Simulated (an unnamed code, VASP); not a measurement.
# SnTeSe: VASP beside the unnamed code, part 2 of 2

Aim: how closely do two programs agree when they are given the same cell, functional and k mesh? The cell is taken from a series of runs on this material, whose earlier steps may have relaxed, scaled, displaced or heated it; both programs get it as it stands.

VASP 6.6.1 and the unnamed code.

So far: Set-up; VASP: zone-centre phonons, PBE.

## 3. The unnamed code: zone-centre phonons, PBE

Level of this step: the unnamed code beside VASP: Kohn-Sham DFT, plane waves, PBE (unnamed code).

The unnamed code runs on its PAW soft_1 files.

The same cell, functional, mesh and smearing now go to the unnamed code, which takes its cutoff from its data sets.

The input, input.yaml:

```yaml
crystal:
  lattice:
    - [4.1523167699, 0.0, 0.0]
    - [-2.0761583849, 3.4577036608, 0.0]
    - [0.0, 0.0, 30.0]
  atoms:
    - { symbol: Sn, position: [0.0018140477, 0.0036280953, 0.3350889878] }
    - { symbol: Se, position: [0.3349293705, 0.669858741, 0.386458808] }
    - { symbol: Te, position: [0.6632565819, 0.3265131638, 0.2751188707] }
  periodic: [true, true, false]
kpoints:
  mp_grid: { grid: [12, 12, 1] }
hamiltonian:
  xc: pbe
  pseudopotentials: { kind: paw, paw: { folder: soft_1 } }
scf:
  occupations: { method: methfessel_paxton, width: 0.2 }
output:
  eigenvalues: true
phonons:
  method: dfpt
```

Launch:

```bash
$ dft run input.yaml --threads 8 --pin off --max-ram 16384MiB --backend cpu --events-out ev --progress --plain --runs-dir out
```

Numbers of over 12 decimals in the logs are rounded to 6 here.

The log of the run:

```text
zone centre: on kpoints.mp_grid the ground state, and the responses unless they are solved on pairs of k-points, stand on 43 of the mesh's 144 k-points, reduced under 2 symmetry operations, with k and −k counted as one. Each operation leaves every solved displacement unchanged or reverses it
Engine: dft, x86_64-unknown-linux-gnu
Pseudopotentials: kind: paw
Pseudopotential: Sn, paw, valence charge 14, recommended cutoff 420 eV (normal), soft_1/Sn.paw
Pseudopotential: Se, paw, valence charge 16, recommended cutoff 420 eV (normal), soft_1/Se.paw
Pseudopotential: Te, paw, valence charge 16, recommended cutoff 420 eV (normal), soft_1/Te.paw
Functional definition: PBE
  parameter kappa = 0.804
  parameter beta = 0.066725
  exchange = pbe_x(kappa = kappa, mu = beta*pi^2/3)
  correlation = pbe_c(beta = beta)
Crystal: 3 atoms, lattice volume = 430.724 Å³
Basis set: ecut = 420 eV, 8397 PW (Γ), exchange–correlation on 60×60×432 points (8 copies of the dense FFT grid, shifted against one another)
Bands: 28, of which v1, the nominal top of the filled ones, is band 23 counted from 1 (22 counted from 0)
Symmetry: 2 space group operations
k-points: 43 of 144 (time reversal used)
Non-local potential: Sn, projectors of the file, l = 0: 2, l = 1: 2, l = 2: 2, l = 3: 1
Non-local potential: Se, projectors of the file, l = 0: 2, l = 1: 2, l = 2: 3, l = 3: 1
Non-local potential: Te, projectors of the file, l = 0: 2, l = 1: 2, l = 2: 2, l = 3: 1
PAW form: soft (Blöchl's): semilocal exchange-correlation on the pseudo side does not see the compensation charge
PAW one-centre angular grid: Sn, 590 points (default); XC on 64 Gauss nodes
PAW one-centre angular grid: Se, 590 points (default); XC on 64 Gauss nodes
PAW one-centre angular grid: Te, 590 points (default); XC on 64 Gauss nodes
Initial density: superposition of atomic densities (neutral atoms: chi_scale 0, normalization atom)
Initial wavefunctions: pseudopotential atomic-orbital guess
Functional: x = pbe(κ = 0.804, μ = 0.219515), c = pbe(β = 0.066725)
iter 1 solved again at ethr=2.06e-3 eV; its pass at ethr=3.10e-3 eV (dr2=9.46e-1 eV) is discarded
SCF iter   1: F=—  HF=-18474.136093 eV  |F-HF|=—  |Δ(HF+E_count)|=         —  Δρ=1.11e-2  dr2=9.57e-1  ethr=2.06e-3  ⟨swp⟩=1.1  Hψ=9465  notcnv=0
preconditioner: auto → LDOS  [metal: Δε(μ)=0.074 eV  Ē_g=8.894 eV  σ=0.200 eV  W_gap=0.29  n_scr=54 (ndim 8)  ℏωp=7.2 eV  f_vac=0.756  D(μ)=0.75/eV (n_scr^D=4)  β→1.0]
SCF iter   2: F=—  HF=-18474.144034 eV  |F-HF|=—  |Δ(HF+E_count)|=   7.94e-3  S|Δr|=    0.00e0  Δρ=8.38e-3  dr2=1.57e0  ethr=2.06e-3  ⟨swp⟩=4.1  Hψ=3062  notcnv=0  defer=10
SCF iter   3: F=—  HF=-18473.938228 eV  |F-HF|=—  |Δ(HF+E_count)|=   2.06e-1  S|Δr|=    0.00e0  Δρ=1.72e-3  dr2=8.73e-2  ethr=2.06e-3  ⟨swp⟩=3.3  Hψ=2058  notcnv=0  defer=13
SCF iter   4: F=—  HF=-18473.932577 eV  |F-HF|=—  |Δ(HF+E_count)|=   5.65e-3  S|Δr|=    0.00e0  Δρ=6.43e-4  dr2=3.09e-3  ethr=1.90e-4  ⟨swp⟩=2.3  Hψ=1872  notcnv=0  defer=13
SCF iter   5: F=—  HF=-18473.931739 eV  |F-HF|=—  |Δ(HF+E_count)|=   8.38e-4  S|Δr|=    0.00e0  Δρ=1.46e-4  dr2=1.34e-4  ethr=6.72e-6  ⟨swp⟩=3.3  Hψ=2324  notcnv=0  defer=13
SCF iter   6: F=—  HF=-18473.931813 eV  |F-HF|=—  |Δ(HF+E_count)|=   7.33e-5  S|Δr|=    0.00e0  Δρ=4.98e-5  dr2=2.78e-5  ethr=2.91e-7  ⟨swp⟩=3.3  Hψ=2295  notcnv=0  defer=13
SCF iter   7: F=—  HF=-18473.931813 eV  |F-HF|=—  |Δ(HF+E_count)|=   8.81e-7  S|Δr|=    0.00e0  Δρ=1.51e-5  dr2=9.63e-7  ethr=6.04e-8  ⟨swp⟩=3.0  Hψ=1943  notcnv=0  defer=13
SCF iter   8: F=—  HF=-18473.931864 eV  |F-HF|=—  |Δ(HF+E_count)|=   5.05e-5  S|Δr|=    0.00e0  Δρ=6.28e-6  dr2=2.81e-7  ethr=2.09e-9  ⟨swp⟩=3.1  Hψ=2479  notcnv=0  defer=13
SCF iter   9: F=—  HF=-18473.931864 eV  |F-HF|=—  |Δ(HF+E_count)|=   3.04e-8  S|Δr|=    0.00e0  Δρ=1.69e-6  dr2=1.10e-8  ethr=6.11e-10  ⟨swp⟩=2.9  Hψ=2228  notcnv=0  defer=13
SCF iter  10: F=—  HF=-18473.931864 eV  |F-HF|=—  |Δ(HF+E_count)|=   5.37e-8  S|Δr|=    0.00e0  Δρ=6.63e-7  dr2=3.10e-9  ethr=2.40e-11  ⟨swp⟩=3.0  Hψ=2507  notcnv=0  defer=13
SCF iter  11: F=—  HF=-18473.931864 eV  |F-HF|=—  |Δ(HF+E_count)|=   1.05e-9  S|Δr|=    0.00e0  Δρ=1.23e-7  dr2=5.87e-11  ethr=6.74e-12  ⟨swp⟩=2.8  Hψ=2326  notcnv=0  defer=13
SCF iter  12: F=-18473.931864 eV  HF=-18473.931864 eV  |F-HF|=4.47e-10  |Δ(HF+E_count)|=   1.30e-9  S|Δr|=    0.00e0  Δρ=4.13e-8  dr2=7.43e-12  ethr=1.00e-12  ⟨swp⟩=17.5  Hψ=8929  notcnv=0
SCF 1 converged in 12 iterations: F = -18473.931864 eV  dr2 = 7.43e-12
  Residual-converged pass: ⟨swp⟩=1.0  Hψ=1378  notcnv=0  max |occ|·‖R‖ = 7.1e-9 eV (tolerance 1.0e-8 eV)  dr2=7.43e-12  dr2_onsite=2.34e-12  max |Δocc| = 2.5e-11
  greatest PAW one-centre occupation: 1.000 electrons in one spin orbital (limit 2), on the Se atom at site 1 (counted from 0), in its partial waves of l = 2
DFPT response loops at Γ: preconditioner auto → none (partly filled bands, converged f_vac=0.760); β = 0.50; Broyden in place of MSR1
SCF converged after 12 iterations
Stability not checked: this state was not tested for a lower state beside it, because cold or Methfessel-Paxton smearing, or corrected tetrahedra, fill the levels in a way that the test cannot read (fill_not_monotonic; see scf.lower_state_search)
Free energy (F): -18473.931864 eV
Harris-Foulkes:  -18473.931864 eV  (|F-HF|=4.47e-10)
Internal energy: -18473.932212 eV  (E = F + TS)
E sigma→0 (E₀):  -18473.931951 eV
Entropy (-TS):   0.000348 eV (0.116 meV/atom)
Fermi energy:    -5.394179 eV
--- Per-component energies (eV) ---
  E_band       = -1376.283636
  E_kinetic    = 448.379417
  E_local      = -82840.845177  (includes V_loc(G=0)·N_el)
  E_nonlocal   = -143.448049
  E_hartree    = 41169.848743
  E_xc         = -331.194001
  E_vxc        = -269.612682  (∫ρ·V_xc dr)
  E_paw        = -11172.501898  (= ΣΔE_a)
  E_vpaw       = -910.454560  (= ΣTr[D̂ρ^β])
  E_aug_tail   = 0.000025  (compensation charges beyond the density's cutoff)
  E_ewald      = 34395.828728
  E_smearing   = 0.000348  (= −TS)
  E_closure    = -0.000000  (closes the sum)
  Σ components = -18473.931864   (vs F -18473.931864, Δ=0.00e0)
--- Band table (eV; the first three rows and the last of 43) ---
  k-point 0: bands = [... 19 lower, -6.6111, -6.4592, -5.5442, -5.3179, -4.8130, -2.8817, -1.9914 (-1.9914°), -1.7284, ... 1 higher]
  k-point 1: bands = [... 19 lower, -6.7646, -6.6835, -5.8437, -5.5656, -4.4287, -2.6208, -1.8383 (-1.8383°), -1.7090, ... 1 higher]
  k-point 2: bands = [... 19 lower, -7.1126, -6.7278, -6.5773, -5.6585, -4.1809, -2.5521, -1.4802 (-1.4802°), -1.1256, ... 1 higher]
  k-point 42: bands = [... 19 lower, -8.7346, -8.0644, -6.8354, -6.1228, -4.2791, -1.5391, -0.6772, -0.2593, ... 1 higher]
  ° read free of the cell's end (the report's vacuum.weakly_bound_levels)
--- Phonons (Γ-DFPT): 9 representative perturbations + reference, on 43 of 144 k-points (Σ response iterations 33) ---
  k mesh reduced under 2 symmetry operations, with k and −k counted as one. Each operation leaves every solved displacement unchanged or reverses it
  ASR residual: 1.836e-4 → 0.000e0 eV/Å²; symmetrization residual: 1.429e-5 eV/Å²
  ASR residual per site (eV/Å²): 1.84e-4 7.49e-5 2.04e-5
  Γ frequencies (cm⁻¹): 0.00 0.00 0.00 74.32 80.19 101.48 117.29 131.71 202.83
  non-analytic LO–TO correction: not included (Born effective charges unavailable; polar crystals: no LO–TO splitting at Γ)
```

Elapsed: 56 s, on 8 threads of AMD EPYC 7B13 (Zen 3), shared host; peak memory 2.4 GiB.

In the SCF lines HF is the Harris–Foulkes energy and dr2 the Hartree energy of the density residual, in eV; the loop may stop once dr2 is under the threshold and the program's other checks hold. Hψ counts applications of the Hamiltonian.

## 4. Side by side

Known differences besides the potentials themselves: the unnamed code cuts the interaction across the vacuum, VASP repeats the sheet without a dipole correction; the data sets hold 46 valence electrons in the unnamed code (on its PAW soft_1 files) and 26 in VASP; the cutoff is 420 eV in the unnamed code and 500 eV in VASP. Total energies have different zeros and are not compared.

The two programs side by side:

| quantity | unnamed code | VASP | difference |
| --- | --- | --- | --- |
| optical mode 1 (cm⁻¹) | 74.3 | 74.3 | +0.04 % |
| optical mode 2 (cm⁻¹) | 80.2 | 80.2 | +0.00 % |
| optical mode 3 (cm⁻¹) | 101.5 | 102.0 | -0.50 % |
| optical mode 4 (cm⁻¹) | 117.3 | 117.5 | -0.16 % |
| optical mode 5 (cm⁻¹) | 131.7 | 131.9 | -0.14 % |
| optical mode 6 (cm⁻¹) | 202.8 | 203.3 | -0.23 % |

Modes are paired by rising frequency, not by their patterns, so a pair may set unlike modes beside each other; they are those without the splitting of longitudinal modes. Where the cell holds vacuum, a pressure given here is an average over it and none of the material.

## 5. Outcome

```json
{"r.m.s. difference of the optical zone-centre modes, each program's sorted by frequency (zone-centre phonons, PBE)": "0.30 cm⁻¹"}
```

The r.m.s. difference of the optical zone-centre modes, each program's sorted by frequency is 0.30 cm⁻¹ (zone-centre phonons, PBE). The data sets hold unlike numbers of valence electrons (46 in the unnamed code and 26 in VASP), so part of the differences may come from the potentials. Such differences can come from data sets, numerical settings and the points named under the comparisons, not from the functional's error against experiment.

[Lines on the potential files, build, host, timing and source positions are cut from VASP's logs without a mark.]

[Logs are printed without paths, hosts, clocks, repeated set-up lines and the standing remarks that a program may print on its own settings, such as how far it seeks lower states.]

[Hosts, paths, dates, database ids (printed as entryN), source tags and the programs' standing remarks are cut or masked in the printed files.]

[VASP runs that did not converge can be left out without a line of their own.]
